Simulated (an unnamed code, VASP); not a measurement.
# Cross-check of SiC between VASP and the unnamed code, part 2 of 2

Wanted: the spread between two codes on one cell, functional and k mesh. The cell is taken from a series of runs on this material, whose earlier steps may have relaxed, scaled, displaced or heated it; both programs get it as it stands.

VASP 6.6.1 and the unnamed code.

So far: The starting structure; VASP: relaxation of cell and atoms, r2SCAN.

### Step 3. The unnamed code: relaxation of cell and atoms, r2SCAN

Level of this step: the unnamed code beside VASP: Kohn-Sham DFT, plane waves, r2SCAN (unnamed code).

The unnamed code runs on its PAW soft_1 files.

The same cell, functional, mesh and smearing now go to the unnamed code.

Contents of input.yaml:

```yaml
crystal:
  lattice:
    - [3.08, 0.0, 0.0]
    - [-1.54, 2.66735824, 0.0]
    - [0.0, 0.0, 10.05923788]
  atoms:
    - { symbol: Si, position: [0.66666667, 0.33333333, 0.0] }
    - { symbol: Si, position: [0.0, 0.0, 0.25] }
    - { symbol: Si, position: [0.33333333, 0.66666667, 0.5] }
    - { symbol: Si, position: [0.0, 0.0, 0.75] }
    - { symbol: C, position: [0.66666667, 0.33333333, 0.1875] }
    - { symbol: C, position: [0.0, 0.0, 0.4375] }
    - { symbol: C, position: [0.33333333, 0.66666667, 0.6875] }
    - { symbol: C, position: [0.0, 0.0, 0.9375] }
kpoints:
  mp_grid: { grid: [12, 12, 4] }
scf:
  occupations: { method: fermi_dirac, width: 0.02 }
hamiltonian:
  xc: r2scan
  pseudopotentials: { kind: paw, paw: { folder: soft_1 } }
basis:
  ecutwfc: 600
output:
  forces: true
  stress: true
relax:
  f_tol: 0.005
  max_steps: 70
  cell: { stress_tol: 0.02, p_target: 0 }
```

Command:

```console
> dft run input.yaml --threads 4 --pin off --max-ram 10240MiB --backend cpu --events-out ev --progress --plain --runs-dir out
```

Numbers of over 12 decimals in the logs are rounded to 6 here.

The program printed:

```text
Engine: dft, aarch64-unknown-linux-gnu
Pseudopotentials: kind: paw
Pseudopotential: Si, paw, valence charge 4, recommended cutoff 500 eV (meta_gga), soft_1/Si.paw
Pseudopotential: C, paw, valence charge 4, recommended cutoff 500 eV (meta_gga), soft_1/C.paw
Functional definition: r2SCAN
  parameter k0 = 0.174
  parameter k1 = 0.065
  parameter a1 = 4.9479
  exchange = r2scan_x(k0 = k0, k1 = k1, a1 = a1)
  correlation = r2scan_c
Crystal: 8 atoms, lattice volume = 82.641 Å³
Basis set: ecut = 600 eV, 2753 PW (Γ), exchange–correlation on 100×100×324 points (64 copies of the dense FFT grid, shifted against one another)
Bands: 24, of which v1, the nominal top of the filled ones, is band 16 counted from 1 (15 counted from 0)
Symmetry: 12 space group operations
Space group: P63mc (ITA 186), of the structure as read, at distance tolerance 4.4e-5 Å
k-points: 57 of 576 (time reversal used)
Non-local potential: Si, projectors of the file, l = 0: 2, l = 1: 2, l = 2: 1
Non-local potential: C, projectors of the file, l = 0: 2, l = 1: 2, l = 2: 1
PAW form: soft (Blöchl's): semilocal exchange-correlation on the pseudo side does not see the compensation charge
PAW frozen core: Si, regenerated for the run's functional (the file was generated under x = pbe(κ = 0.804, μ = 0.219515), c = pbe(β = 0.066725))
PAW frozen core: C, regenerated for the run's functional (the file was generated under x = pbe(κ = 0.804, μ = 0.219515), c = pbe(β = 0.066725))
PAW one-centre angular grid: Si, 302 points (default); XC on 160 Gauss nodes
PAW one-centre angular grid: C, 302 points (default); XC on 219 of its mesh's 2255 points in the sphere
Initial density: superposition of atomic densities (chi_scale 0.1, normalization cell, long waves kept (reshape's long-wave potential 0.00 eV rms))
Initial wavefunctions: pseudopotential atomic-orbital guess
Functional: x = r2scan, c = r2scan; τ floored in thin density (d = 2e-4 eV/Å³)
SCF iter   1: F=—  HF=-3569.713987 eV  |F-HF|=—  |Δ(HF+E_count)|=         —  Δρ=1.34e-1  dr2=1.81e1  dr2_τ=2.07e0  ethr=3.10e-3  ⟨swp⟩=6.6  Hψ=7844  notcnv=0
preconditioner: auto → none  [insulator: Δε(μ)=4.032 eV  Ē_g=13.571 eV  σ=0.020 eV  W_gap=1.00  n_scr=6 (ndim 8)  ℏωp=23.1 eV  f_vac=0.000  D(μ)=0.00/eV (n_scr^D=0)  ε∞_Penn≈3.9]
SCF iter   2: F=—  HF=-3565.140752 eV  |F-HF|=—  |Δ(HF+E_count)|=    4.57e0  Δρ=4.36e-2  dr2=7.88e-1  dr2_τ=4.06e-1  ethr=3.10e-3  ⟨swp⟩=4.4  Hψ=4002  notcnv=0  defer=166
SCF iter   3: F=—  HF=-3565.283602 eV  |F-HF|=—  |Δ(HF+E_count)|=   1.43e-1  Δρ=2.01e-2  dr2=1.73e-1  dr2_τ=5.49e-3  ethr=2.46e-3  ⟨swp⟩=2.9  Hψ=2516  notcnv=0  defer=115
automatic band count: iteration 3 solves 23 bands in place of 24: the levels show a gap, and the empty bands left out lie too high to hold charge; the band table lists the bands solved (type scf.n_extra_bands for more)
SCF iter   4: F=—  HF=-3565.322764 eV  |F-HF|=—  |Δ(HF+E_count)|=   3.92e-2  Δρ=4.25e-3  dr2=8.12e-3  dr2_τ=2.23e-4  ethr=5.40e-4  ⟨swp⟩=2.2  Hψ=1642  notcnv=0  defer=115
SCF iter   5: F=—  HF=-3565.325262 eV  |F-HF|=—  |Δ(HF+E_count)|=   2.50e-3  Δρ=6.67e-4  dr2=4.75e-4  dr2_τ=1.68e-5  ethr=2.54e-5  ⟨swp⟩=2.6  Hψ=2207  notcnv=0  defer=115
SCF iter   6: F=—  HF=-3565.325277 eV  |F-HF|=—  |Δ(HF+E_count)|=   1.53e-5  Δρ=1.62e-4  dr2=9.37e-6  dr2_τ=2.79e-7  ethr=1.48e-6  ⟨swp⟩=2.2  Hψ=1919  notcnv=0  defer=115
SCF iter   7: F=—  HF=-3565.325294 eV  |F-HF|=—  |Δ(HF+E_count)|=   1.64e-5  Δρ=2.44e-5  dr2=5.82e-7  dr2_τ=3.43e-8  ethr=2.93e-8  ⟨swp⟩=2.0  Hψ=2213  notcnv=0  defer=115
SCF iter   8: F=—  HF=-3565.325294 eV  |F-HF|=—  |Δ(HF+E_count)|=   4.60e-8  Δρ=8.54e-6  dr2=1.01e-7  dr2_τ=7.32e-9  ethr=3.13e-10  ⟨swp⟩=5.9  Hψ=5331  notcnv=0
SCF iter   9: F=-3565.325294 eV  HF=-3565.325294 eV  |F-HF|=6.28e-10  |Δ(HF+E_count)|=   2.53e-8  Δρ=2.03e-6  dr2=2.50e-9  dr2_τ=1.28e-10  ethr=3.13e-10  ⟨swp⟩=5.0  Hψ=4563  notcnv=0
SCF 1 converged in 9 iterations: F = -3565.325294 eV  dr2 = 2.50e-9
  greatest PAW one-centre occupation: 0.659 electrons in one spin orbital (limit 2), on the C atom at site 6 (counted from 0), in its partial waves of l = 0
relax step   1: F+E_penalty+E_count = -3565.32529358 eV  Δ(F+E_penalty+E_count) = +0.000e0 eV  max|allowed force component| = 1.746e-1 eV/Å  Δτ_max = 0.0000 Å  P = +0.064 GPa  Ω = 82.641 Å³  (9 SCF iters, dr2 threshold 1.00e-7 eV, accepted)
[...]
relax step   3: F+E_penalty+E_count = -3565.32694444 eV  Δ(F+E_penalty+E_count) = -4.091e-4 eV  max|allowed force component| = 4.164e-2 eV/Å  Δτ_max = 0.0020 Å  P = +0.002 GPa  Ω = 82.664 Å³  energy of the carried Pulay correction = -5.398e-6 eV  (4 SCF iters, dr2 threshold 6.11e-7 eV, accepted)
[...]
relax step   4: F+E_penalty+E_count = -3565.32706066 eV  Δ(F+E_penalty+E_count) = -1.162e-4 eV  max|allowed force component| = 6.831e-3 eV/Å  Δτ_max = 0.0010 Å  P = -0.003 GPa  Ω = 82.666 Å³  energy of the carried Pulay correction = -5.906e-6 eV  (4 SCF iters, dr2 threshold 1.08e-7 eV, accepted)
[...]
relax step   5: F+E_penalty+E_count = -3565.32706290 eV  Δ(F+E_penalty+E_count) = -2.240e-6 eV  max|allowed force component| = 1.519e-4 eV/Å  Δτ_max = 0.0002 Å  P = +0.000 GPa  Ω = 82.665 Å³  energy of the carried Pulay correction = -5.657e-6 eV  (4 SCF iters, dr2 threshold 2.92e-9 eV, accepted)
[...]
relax step   6: F+E_penalty+E_count = -3565.32707602 eV  Δ(F+E_penalty+E_count) = -1.312e-5 eV  max|allowed force component| = 1.688e-4 eV/Å  Δτ_max = 0.0000 Å  P = +0.000 GPa  Ω = 82.665 Å³  stress off target by 1.11e-3 GPa  SCF on the basis re-selected at this cell (its energy is not comparable with the rows above)  (4 SCF iters)
basis re-selected at this cell: Δ(F+E_penalty+E_count) = -1.312e-5 eV, ΔP = +0.000 GPa vs the last step (what re-selecting the basis moved, of the pressure what is left beyond the Pulay correction that the steps carried, after the strain that the cell walked since its last selection, with what the two solves' SCF thresholds leave and, on support functions, any second-order correction that the steps lacked; it is no m [...]
SCF converged after 4 iterations
Free energy (F): -3565.327076 eV
Harris-Foulkes:  -3565.327076 eV  (|F-HF|=7.28e-12)
Internal energy: -3565.327076 eV  (E = F + TS)
E sigma→0 (E₀):  -3565.327076 eV
Fermi energy:    10.747078 eV
--- Per-component energies (eV) ---
  E_band       = 102.210773
  E_kinetic    = 535.365691
  E_local      = -381.510250  (includes V_loc(G=0)·N_el)
  E_nonlocal   = 175.777086
  E_hartree    = 129.803842
  E_xc         = -405.897797
  E_vxc        = -471.425687  (∫ρ·V_xc dr)
  E_paw        = -2479.680506  (= ΣΔE_a)
  E_vpaw       = -37.517813  (= ΣTr[D̂ρ^β])
  E_aug_tail   = 0.000048  (compensation charges beyond the density's cutoff)
  E_vtau       = 21.914052  (kinetic-family band-sum trace: ∫τ·v_τ [+ j·A + Jᵃ·Aᵃ] dr)
  E_ewald      = -1138.780362
  E_core_change = -0.404828  (= ΣΔE_core)
  E_smearing   = -0.000000  (= −TS)
  E_closure    = 0.000000  (closes the sum)
  Σ components = -3565.327076   (vs F -3565.327076, Δ=0.00e0)
--- Forces (eV/Å), atoms counted from 1 ---
  atom   1  Si     0.00000000    -0.00000000    -0.00010628
  atom   2  Si    -0.00000000     0.00000000    -0.00010775
  atom   3  Si    -0.00000000     0.00000000    -0.00010628
  atom   4  Si    -0.00000000    -0.00000000    -0.00010775
  atom   5  C      0.00000000    -0.00000000     0.00016574
  atom   6  C      0.00000000    -0.00000000     0.00003611
  atom   7  C      0.00000000     0.00000000     0.00016574
  atom   8  C      0.00000000     0.00000000     0.00003611
  max |Σ_I F_I| component: 2.44e-5 eV/Å
--- Stress (GPa, compression-positive) ---
       -0.000199       0.000000       0.000000
        0.000000      -0.000199      -0.000000
        0.000000      -0.000000       0.001110
  P = ⅓ Tr σ = 0.0002 GPa (0.002 kbar)
--- Relaxed structure (5 steps of the walk, 5 accepted, 1 SCFs on fresh bases) ---
  F+E_penalty+E_count = -3565.32707602 eV   max|allowed force component| = 1.688e-4 eV/Å   (the final SCF, on the basis selected at the relaxed cell)
  cell:  # Å, volume = 82.6650 Å³
    - [3.077721, 0.0, 0]
    - [-1.538860, 2.665384, 0]
    - [0, 0, 10.077036]
  atoms:
    - { symbol: Si, position: [0.666667, 0.333333, -8.797402217006451e-5] }
    - { symbol: Si, position: [0, 0, 0.249858] }
    - { symbol: Si, position: [0.333333, 0.666667, 0.499912] }
    - { symbol: Si, position: [0, 0, 0.749858] }
    - { symbol: C, position: [0.666667, 0.333333, 0.187945] }
    - { symbol: C, position: [0, 0, 0.437285] }
    - { symbol: C, position: [0.333333, 0.666667, 0.687945] }
    - { symbol: C, position: [0, 0, 0.937285] }
```

Together with a second run for the bands and any earlier pass of the relaxation (not shown), it took 51 s on 4 threads of Arm Neoverse V1, shared host.

### Step 4. Side by side

Known differences besides the potentials themselves: VASP keeps PBE cores, the unnamed code makes them for the functional; the cutoff is 600 eV in the unnamed code and 660 eV in VASP; the unnamed code adds a Pulay correction to the stress that steers its cell, VASP none. Total energies have different zeros and are not compared.

Compared:

```
                                         quantity  unnamed   VASP  difference
                                      volume (Å³)   82.67   82.50     +0.20 %
edge a after relaxation, in the typed setting (Å)   3.078   3.076     +0.07 %
edge c after relaxation, in the typed setting (Å)  10.077  10.070     +0.07 %
```

### Step 5. Outcome

```json
{
 "difference in volume (relaxation of cell and atoms, r2SCAN)": "0.20 %"
}
```

In words: The difference in volume is 0.20 % (relaxation of cell and atoms, r2SCAN), within the 1.2 % picked in this series as the mark of a large difference, as far as the stopping tolerances let one tell. Such differences can come from data sets, numerical settings and the points named under the comparisons, not from the functional's error against experiment.

[Lines on the potential files, build, host, timing and source positions are cut from VASP's logs without a mark.]

[Logs are printed without paths, hosts, clocks, repeated set-up lines and the standing remarks that a program may print on its own settings, such as how far it seeks lower states.]

[Hosts, paths, dates, database ids (printed as entryN), source tags and the programs' standing remarks are cut or masked in the printed files.]

[VASP runs that did not converge can be left out without a line of their own.]
